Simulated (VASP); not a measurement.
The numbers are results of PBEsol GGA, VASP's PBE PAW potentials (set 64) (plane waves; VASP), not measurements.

A VASP calculation is set up with these files.

### INCAR
```
# general
SYSTEM = BN(100) slab
PREC   = Normal
ENCUT  = 450
LREAL  = Auto   # projection in real space or not
LASPH  = .True.   # aspherical one-centre terms

# electronic loop
EDIFF  = 1E-5
NELM   = 100   # most electronic steps
NELMIN = 4
ALGO   = Normal   # blocked Davidson

# smearing
ISMEAR = 0
SIGMA  = 0.05

# functional
GGA    = PS

# ions
IBRION = 2   # conjugate gradients
NSW    = 50
ISIF   = 2
EDIFFG = -0.03

# output
LWAVE  = .True.
LCHARG = .False.

# other
LDIPOL = .True.
IDIPOL = 3
DIPOL  = 0.5 0.5 0.5
```

### KPOINTS
```
K-points
0
gamma
  5 8 1
```

### POSCAR
```
BN(100) slab
1
    4.2049088984     0.0000000000     0.0000000000
    0.0000000000     2.5423924485     0.0000000000
    0.0000000000     0.0000000000    25.9641320325
B N
10 10
Direct
  0.0000000000   0.0000000000   0.6837350000
  0.5000000000   0.5000000000   0.6554680000
  0.0000000000   0.5000000000   0.5989340000
  0.5000000000   0.0000000000   0.5706670000
  0.0000000000   0.0000000000   0.5141330000
  0.5000000000   0.5000000000   0.4858670000
  0.0000000000   0.5000000000   0.4293330000
  0.5000000000   0.0000000000   0.4010660000
  0.0000000000   0.0000000000   0.3445320000
  0.5000000000   0.5000000000   0.3162650000
  0.3750000000   0.0000000000   0.6837350000
  0.8750000000   0.5000000000   0.6554680000
  0.3750000000   0.5000000000   0.5989340000
  0.8750000000   0.0000000000   0.5706670000
  0.3750000000   0.0000000000   0.5141330000
  0.8750000000   0.5000000000   0.4858670000
  0.3750000000   0.5000000000   0.4293330000
  0.8750000000   0.0000000000   0.4010660000
  0.3750000000   0.0000000000   0.3445320000
  0.8750000000   0.5000000000   0.3162650000
```

POTCAR, in this order: B N (PBE.64 set). Program: vasp_std.

The cell is held fixed (ISIF = 2), and only the atoms relax.

Problem. What does the run give for the energy per atom (σ→0)?

Solution. 
```yaml
energy per atom (σ→0): -9.005 eV/atom
```

**OSZICAR**
```
...
DAV:   4    -0.180099938529E+03   -0.58119E-07   -0.65316E-07  1080   0.581E-03
  20 F= -.18009994E+03 E0= -.18009994E+03  d E =-.538793E-03
       N       E                     dE             d eps       ncg     rms          rms(c)
DAV:   1    -0.180100057527E+03   -0.11906E-03   -0.17186E-02  1530   0.632E-01    0.281E-02
DAV:   2    -0.180100081120E+03   -0.23594E-04   -0.34713E-04  1900   0.859E-02    0.178E-02
DAV:   3    -0.180100076595E+03    0.45252E-05   -0.97403E-06  1204   0.210E-02    0.111E-02
DAV:   4    -0.180100075332E+03    0.12629E-05   -0.12978E-05  1172   0.210E-02
  21 F= -.18010008E+03 E0= -.18010008E+03  d E =-.136803E-03
```

The cell is a thin slab with vacuum, built from BN (wurtzite, a metastable high-pressure form): (100) face.
